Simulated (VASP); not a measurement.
# From one sheet to two: 1T-ZrSe2 monolayer, part 6 of 6

Aim: relax 1T-ZrSe2 monolayer, place its levels against the vacuum, then find how two sheets stack and bind.

VASP 6.6.1, plane waves and PAW; the level of theory is named at each step.

So far. Step 12 (A rigid stacking): Energy at zero smearing: -27.79993 eV. Step 13 (Relaxing the bilayer): The run ended after 16 ionic steps, 0.004 eV below its first step, once the forces on the free atoms met EDIFFG = -0.004.

**14. Levels and bands of the bilayer**

Level of this step: optB86b-vdW; plane waves and PAW (Zr_sv, Se) (VASP).

The same static run as for one sheet shows what the neighbour does to the levels.

Contents of INCAR:

```
SYSTEM = ZrSe2
PREC = Normal
ENCUT = 350
EDIFF = 1E-06
NELM = 120
ISMEAR = 0
SIGMA = 0.03
LREAL = .FALSE.
ALGO = Fast
GGA = MK
AGGAC = 0
LUSE_VDW = .TRUE.
PARAM1 = 0.1234
PARAM2 = 1
LASPH = .TRUE.
NBANDS = 30
LORBIT = 11
LWAVE = .FALSE.
LCHARG = .FALSE.
KPAR = 4
IDIPOL = 3
LDIPOL = .TRUE.
DIPOL = 0.5 0.5 0.5
LVHAR = .TRUE.
LVACPOTAV = .TRUE.
NEDOS = 1500
```

Contents of POSCAR:

```
ZrSe2
1.0
    3.7613390248      0.0000000000      0.0000000000
   -1.8806695124      3.2574151477      0.0000000000
    0.0000000000      0.0000000000     26.4711672464
Zr Se
2 4
Direct
    0.0000000000      0.0000000000      0.3836183717
    0.0000000000      0.0000000000      0.6163816283
    0.3333333300      0.6666666700      0.3233936180
    0.6666666700      0.3333333300      0.4439177666
    0.3333333300      0.6666666700      0.5560822334
    0.6666666700      0.3333333300      0.6766063820
```

Contents of KPOINTS:

```
Automatic mesh
0
Gamma
9 9 1
0 0 0
```

Contents of KPOINTS_OPT:

```
Line mode
14
Line-mode
Reciprocal
  0.00000000   0.00000000   0.00000000 GAMMA
  0.50000000   0.00000000   0.00000000 M

  0.50000000   0.00000000   0.00000000 M
  0.33333333   0.33333333   0.00000000 K

  0.33333333   0.33333333   0.00000000 K
  0.00000000   0.00000000   0.00000000 GAMMA
```

The projector-augmented-wave data sets are Zr_sv and Se (PBE family, release 64).

Started as:

```sh
> mpirun -np 4 vasp_std
```

The program printed:

```text
[... set-up lines as in an earlier step ...]
 entering main loop
       N       E                     dE             d eps       ncg     rms          rms(c)
DAV:   1     0.333987732350E+03    0.33399E+03   -0.18154E+04   896   0.972E+02
DAV:   2     0.505293099846E+01   -0.32893E+03   -0.32136E+03   984   0.264E+02
DAV:   3    -0.289458502016E+02   -0.33999E+02   -0.33656E+02  1066   0.729E+01
DAV:   4    -0.310762125103E+02   -0.21304E+01   -0.21243E+01  1170   0.165E+01
DAV:   5    -0.311172008108E+02   -0.40988E-01   -0.40976E-01  1006   0.203E+00    0.184E+01
RMM:   6    -0.277565853287E+02    0.33606E+01   -0.11077E+01   878   0.125E+01    0.775E+00
RMM:   7    -0.278801827246E+02   -0.12360E+00   -0.42691E+00  1050   0.676E+00    0.255E+00
RMM:   8    -0.278691903593E+02    0.10992E-01   -0.10873E+00   943   0.456E+00    0.165E+00
RMM:   9    -0.278174994831E+02    0.51691E-01   -0.44947E-01  1058   0.295E+00    0.770E-01
RMM:  10    -0.278200569188E+02   -0.25574E-02   -0.10982E-01  1189   0.130E+00    0.394E-01
RMM:  11    -0.278216079385E+02   -0.15510E-02   -0.38817E-02  1220   0.680E-01    0.308E-01
RMM:  12    -0.278218428578E+02   -0.23492E-03   -0.21927E-02  1142   0.673E-01    0.262E-01
RMM:  13    -0.278216741036E+02    0.16875E-03   -0.91750E-03  1121   0.408E-01    0.655E-02
RMM:  14    -0.278221085829E+02   -0.43448E-03   -0.49274E-03  1261   0.206E-01    0.845E-02
RMM:  15    -0.278223101818E+02   -0.20160E-03   -0.17857E-03  1230   0.125E-01    0.120E-01
RMM:  16    -0.278222035613E+02    0.10662E-03   -0.78472E-04  1240   0.945E-02    0.113E-01
RMM:  17    -0.278220503227E+02    0.15324E-03   -0.13063E-03  1236   0.171E-01    0.130E-01
RMM:  18    -0.278221846155E+02   -0.13429E-03   -0.36584E-04  1239   0.817E-02    0.138E-01
RMM:  19    -0.278222153584E+02   -0.30743E-04   -0.55989E-05  1185   0.362E-02    0.138E-01
RMM:  20    -0.278222033423E+02    0.12016E-04   -0.12965E-04  1208   0.418E-02    0.116E-01
RMM:  21    -0.278221778597E+02    0.25483E-04   -0.80573E-05  1173   0.281E-02    0.941E-02
RMM:  22    -0.278221787502E+02   -0.89047E-06   -0.17458E-05  1028   0.143E-02    0.912E-02
RMM:  23    -0.278221711826E+02    0.75676E-05   -0.16691E-05  1037   0.150E-02    0.811E-02
RMM:  24    -0.278221685238E+02    0.26588E-05   -0.52329E-05  1220   0.310E-02    0.501E-02
RMM:  25    -0.278221789846E+02   -0.10461E-04   -0.85527E-05  1289   0.393E-02    0.190E-02
RMM:  26    -0.278221846992E+02   -0.57146E-05   -0.15271E-05   928   0.153E-02    0.147E-02
RMM:  27    -0.278221895725E+02   -0.48733E-05   -0.67310E-06   807   0.125E-02    0.104E-02
RMM:  28    -0.278221909591E+02   -0.13865E-05   -0.20558E-06   673   0.791E-03    0.109E-02
WARNING in EDDRMM: call to ZHEGV failed, returncode =   8  4      9
RMM:  29    -0.278221906753E+02    0.28377E-06   -0.40030E-06   785   0.715E-03
 [... a notice as in an earlier step ...]

   1 F= -.27822191E+02 E0= -.27822191E+02  d E =-.130632E-15
 Start KPOINTS_OPT (optional k-point list driver)
k-point batch [1-12\42]
       N       E                     dE             ncg
DAV:   1    -0.426033378321E+04   -0.95518E+04      888
DAV:   2    -0.825134140271E+04   -0.39910E+04      946
DAV:   3    -0.867696114064E+04   -0.42562E+03     1064
DAV:   4    -0.871127626302E+04   -0.34315E+02     1176
DAV:   5    -0.871211506711E+04   -0.83880E+00      994
DAV:   6    -0.871213454058E+04   -0.19473E-01     1032
DAV:   7    -0.871213517738E+04   -0.63680E-03     1074
DAV:   8    -0.871213522169E+04   -0.44304E-04      920
DAV:   9    -0.871213522305E+04   -0.13644E-05      586
DAV:  10    -0.871213522320E+04   -0.14659E-06      546
[...]
k-point batch [37-42\42]
       N       E                     dE             ncg
DAV:   1     0.363269244599E+04   -0.29059E+04      440
DAV:   2     0.164175669666E+04   -0.19909E+04      442
DAV:   3     0.141517630560E+04   -0.22658E+03      560
DAV:   4     0.139546047475E+04   -0.19716E+02      564
DAV:   5     0.139482279735E+04   -0.63768E+00      500
DAV:   6     0.139480600467E+04   -0.16793E-01      530
DAV:   7     0.139480557935E+04   -0.42532E-03      556
DAV:   8     0.139480555933E+04   -0.20017E-04      490
DAV:   9     0.139480555820E+04   -0.11293E-05      332
DAV:  10     0.139480555812E+04   -0.82988E-07      282
```

The job ended after 4.3 min (4 MPI ranks of Intel Xeon Platinum 8259CL at 2.50GHz (Skylake/Cascade Lake), shared host; peak memory 1.8 GiB).

OUTCAR, selected parts (step 14):

```text
   NELECT =      48.0000    total number of electrons

 E-fermi :  -0.8038

 k-point     1 :       0.0000    0.0000    0.0000
  band No.  band energies     occupation
    ...
     20      -1.6083      2.00000
     21      -1.0717      2.00000
     22      -1.0717      2.00000
     23      -0.9653      2.00000
     24      -0.9653      2.00000
     25       0.0833      0.00000
     26       0.0833      0.00000
     27       0.0989      0.00000
     28       0.0989      0.00000
     29       0.5382      0.00000
    ...

Total vdW correction in eV:      7.7763477

  Total       -0.0579708     -0.0579708     -0.2261287      0.0000000      0.0000000     -0.0000000
  in kB       -0.2863723     -0.2863723     -1.1170628      0.0000000      0.0000000     -0.0000000
  external PRESSURE =      -0.5632691 kB  Pullay stress =       0.0000000 kB

 POSITION                                       TOTAL-FORCE (eV/Angst)
 -----------------------------------------------------------------------------------
      0.00000      0.00000     10.15483         0.000000      0.000000      0.002444
      0.00000      0.00000     16.31634         0.000000      0.000000     -0.002444
     -0.00000      2.17161      8.56061         0.000000      0.000000     -0.001038
      1.88067      1.08581     11.75102         0.000000     -0.000000     -0.001146
     -0.00000      2.17161     14.72015        -0.000000      0.000000      0.001146
      1.88067      1.08581     17.91056         0.000000     -0.000000      0.001038
 -----------------------------------------------------------------------------------
    total drift:                                0.000000      0.000000      0.000000

  FREE ENERGIE OF THE ION-ELECTRON SYSTEM (eV)
  ---------------------------------------------------
  free  energy   TOTEN  =       -27.8221906753 eV

  energy  without entropy=      -27.8221906753  energy(sigma->0) =      -27.82219068

Total vdW correction in eV:      7.7764188

 vacuum level on the upper side and lower side of the slab         4.702         4.702

[... 8 parts as in an earlier step ...]

[... 10 further parts left out ...]
```

This step gave:

```
electronic cycles                                 : 29
Fermi energy                                      : -0.8038 eV
least gap on mesh and path                        : 0.3062 eV
least direct gap on mesh and path                 : 1.049 eV
vacuum levels                                     : 4.702, 4.702 eV
ionisation potentials of the upper and lower face : 5.667, 5.667 eV
electron affinities of the upper and lower face   : 5.361, 5.361 eV
```

Electronic bands along the path, in eV, zero at the valence-band top; v1 is the highest filled band, c1 the lowest empty one:

| point | v4 | v3 | v2 | v1 | c1 | c2 | c3 | c4 |
| --- | --- | --- | --- | --- | --- | --- | --- | --- |
| Γ | -0.11 | -0.11 | 0.00 | 0.00 | 1.05 | 1.05 | 1.06 | 1.06 |
| 0.46 of the way | -1.05 | -1.03 | -0.90 | -0.63 | 0.80 | 0.84 | 2.07 | 2.12 |
| M | -1.90 | -1.27 | -1.20 | -1.00 | 0.31 | 0.42 | 2.58 | 2.58 |
| 0.54 of the way | -2.35 | -2.09 | -1.76 | -1.55 | 1.14 | 1.33 | 2.50 | 2.53 |
| K | -2.26 | -2.12 | -2.12 | -1.91 | 1.84 | 1.86 | 2.22 | 2.22 |
| 0.54 of the way | -1.65 | -1.64 | -0.95 | -0.74 | 1.25 | 1.35 | 1.64 | 1.78 |
| Γ | -0.11 | -0.11 | 0.00 | 0.00 | 1.05 | 1.05 | 1.06 | 1.06 |

Of the projections kept (Zr, Se), the largest for each band there; the rest of the weight can lie on other orbitals:

| point | v4 | v3 | v2 | v1 | c1 | c2 | c3 | c4 |
| --- | --- | --- | --- | --- | --- | --- | --- | --- |
| Γ | Se 0.98 | Se 0.98 | Se 0.98 | Se 0.98 | Zr 0.95 | Zr 0.95 | Zr 0.95 | Zr 0.95 |
| M | Se 0.91 | Se 0.93 | Se 0.95 | Se 0.95 | Zr 0.81 | Zr 0.77 | Zr 0.99 | Zr 0.99 |
| K | Se 0.92 | Se 0.70 | Se 0.70 | Se 0.92 | Zr 0.94 | Zr 0.95 | Zr 0.82 | Zr 0.82 |
| Γ | Se 0.98 | Se 0.98 | Se 0.98 | Se 0.98 | Zr 0.95 | Zr 0.95 | Zr 0.95 | Zr 0.95 |

Zero at the Fermi level. Planar average of the electrostatic potential against height:

height (Å), planar average of the electrostatic potential (eV) and a bar from the least value:
```
      0.0        5.5 ##############################
      0.5        5.5 ##############################
      1.0        5.5 ##############################
      1.5        5.5 ##############################
      2.0        5.5 ##############################
      2.5        5.5 ##############################
      3.0        5.5 ##############################
      3.5        5.5 ##############################
      4.0        5.5 ##############################
      4.5        5.5 ##############################
      5.0        5.5 ##############################
      5.5        5.5 ##############################
      6.0        5.5 ##############################
      6.5        5.4 ##############################
      7.0        5.1 #############################
      7.5        3.7 ###########################
      8.0       -2.4 #################
      8.5       -6.6 ##########
      9.0       -6.8 ##########
      9.5       -7.3 #########
     10.0      -13.0 
     10.5      -11.3 ###
     11.0       -5.9 ###########
     11.5       -7.3 #########
     12.0       -5.9 ###########
     12.5        0.7 ######################
     13.0        4.2 ############################
     13.5        4.2 ############################
     14.0        0.2 #####################
     14.5       -6.1 ###########
     15.0       -7.3 #########
     15.5       -6.0 ###########
     16.0      -11.6 ##
     16.5      -12.8 
     17.0       -6.9 ##########
     17.5       -7.0 ##########
     18.0       -6.5 ##########
     18.5       -2.0 ##################
     19.0        3.9 ###########################
     19.5        5.1 #############################
     20.0        5.4 ##############################
     20.5        5.5 ##############################
     21.0        5.5 ##############################
     21.5        5.5 ##############################
     22.0        5.5 ##############################
     22.5        5.5 ##############################
     23.0        5.5 ##############################
     23.5        5.5 ##############################
     24.0        5.5 ##############################
     24.5        5.5 ##############################
     25.0        5.5 ##############################
     25.5        5.5 ##############################
     26.0        5.5 ##############################
```

Density of states in the PAW spheres, an atom over height of the layer and energy from the Fermi level.

Ten even steps from '0' (0.00 states/eV) to '9' (1.26 states/eV), each cell a mean:
```
020020
000000
000000
202202
515515
414414
624426
656656
899998
432234
533335
324423
224422
111111
000000
000000
000000
000000
000000
000000
000000
000000
```
Columns: height of the layer (Å) from 8.6 to 17.9 (not evenly spaced); rows upwards: energy from the Fermi level (eV) from -7.9 to 0.5.

The map of layer states is cut here 0.5 eV above the Fermi level, so it leaves out the states above that.

The vacuum level lies 5.67 eV above the highest filled level at the upper face; both faces agree, as the slab has next to no dipole.

The program found no field-free point at its default tolerance, but its printed level agrees with the flat part of the planar average.

**15. Putting the energies together**

This step: monolayer and bilayer, optB86b-vdW; plane waves and PAW (VASP 6.6.1).

Derived from the runs above.

Numbers from this step:

| Quantity | Value |
| --- | --- |
| polarisability per area of the slab or monolayer | 0.4215 Å |
| gap with spin orbit | 0.2381 eV |
| binding energy | -23.30 meV/Å² |
| interlayer gap | 2.969 Å |
| bilayer gap | 0.3062 eV |
| bilayer level below vacuum | 5.667 eV |
| lattice a | 3.761 Å |
| lattice b | 3.761 Å |
| thickness | 3.186 Å |
| monolayer gap | 0.3945 eV |
| ionisation potential at the upper face | 5.680 eV |

VASP counts both for electrons: a positive EFIELD is a field along -c, and a positive dipole, in electrons times A, points along -c. Field, by row:

| EFIELD (eV/Å) | dipole along z of the monolayer (e Å) | energy change of the monolayer (eV) |
| --- | --- | --- |
| -0.1 | -0.03586 | -0.001794 |
| 0 | 0 | 0 |
| 0.1 | 0.03586 | -0.001794 |

Rigid sheets, 3.1 Å apart. Stackings, by row:

| stacking | energy above the lowest (meV/Å²) |
| --- | --- |
| same orientation, shift 0.00 0.00 | 0 |
| turned by 180 degrees, shift 0.33 0.67 | 1.494 |
| same orientation, shift 0.67 0.33 | 2.894 |
| turned by 180 degrees, shift 0.00 0.00 | 13.06 |
| same orientation, shift 0.33 0.67 | 13.15 |

The polarisability is the slope of the dipole against the field, as a volume for each unit of area.

**16. Results**

| Item | Value |
| --- | --- |
| lattice a | 3.76 Å |
| monolayer gap | 0.394 eV |
| gap with spin orbit | 0.238 eV |
| binding energy | -23.3 meV/Å² |
| interlayer gap | 2.97 Å |
| bilayer gap | 0.306 eV |
| polarisability per area of the slab or monolayer | 0.421 Å |

What this shows: The monolayer relaxes to a = 3.761 Å and has a gap of 0.39 eV (0.24 eV with spin-orbit coupling). The ionisation potential is 5.68 eV at both faces. Of 5 rigid stackings the lowest has the upper sheet in the same orientation and shifted by (0.00, 0.00) in cell vectors, and the highest lies 13.2 meV/Å² above it. Relaxed, the sheets lie 2.97 Å apart and bind by 23.3 meV/Å². The second sheet narrows the gap, to 0.31 eV. All runs are without spin polarisation. The bilayer keeps the monolayer's lattice, and only high-symmetry stackings were tried. Semilocal gaps are too small. Levels against the vacuum, binding and the bilayer's gap are without spin-orbit coupling.

[Lines on the potential files, build, host, timing and source positions are cut from VASP's logs without a mark.]

[Logs are printed without paths, hosts, clocks, repeated set-up lines and the standing remarks that a program may print on its own settings, such as how far it seeks lower states.]

[Hosts, paths, dates, database ids (printed as entryN), source tags and the programs' standing remarks are cut or masked in the printed files.]

[Runs that stopped without an error message from VASP are left out.]

[In band tables of VASP the shares of atoms and orbitals are scaled to a sum of 1 inside the atoms' spheres.]
